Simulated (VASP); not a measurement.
A convergence study with VASP on ZnSe (zinc blende): one setting is varied, all else stays as given below, so the limit is that of these other settings.

```yaml
crystal:
  lattice:
    - [0.00000, 2.83500, 2.83500]
    - [2.83500, 0.00000, 2.83500]
    - [2.83500, 2.83500, 0.00000]
  atoms:
    - { symbol: Zn, position: [0.00000, 0.00000, 0.00000] }
    - { symbol: Se, position: [0.25000, 0.25000, 0.25000] }
```

The numbers are results of PBEsol GGA, VASP's PBE PAW potentials (set 64) (plane waves; VASP), not measurements. The tightest run used: 550 eV cut-off, 13×13×13 Monkhorst-Pack mesh, Gaussian smearing of 0.050 eV, potentials Zn Se.

```json
[
 {"setting": "1×1×1 mesh", "E (eV/atom)": "3.4839", "pressure (GPa)": "46.27", "irreducible k-points": "1"},
 {"setting": "2×2×2 mesh", "E (eV/atom)": "-3.3538", "pressure (GPa)": "-0.56", "irreducible k-points": "2"},
 {"setting": "3×3×3 mesh", "E (eV/atom)": "-3.2384", "pressure (GPa)": "0.40", "irreducible k-points": "4"}
]
```

Question: These are the cheaper rows. Estimate the results at 13×13×13 mesh, and how far the last row shown lies from them.

Answer: 
```
quantity        tightest run  last row shown is off by
--------------  ------------  ------------------------
E (eV/atom)          -3.3860                    0.1477
pressure (GPa)         -0.96                      1.37
```

The compound is ZnSe in the zinc blende structure. The cell was not relaxed at this level.
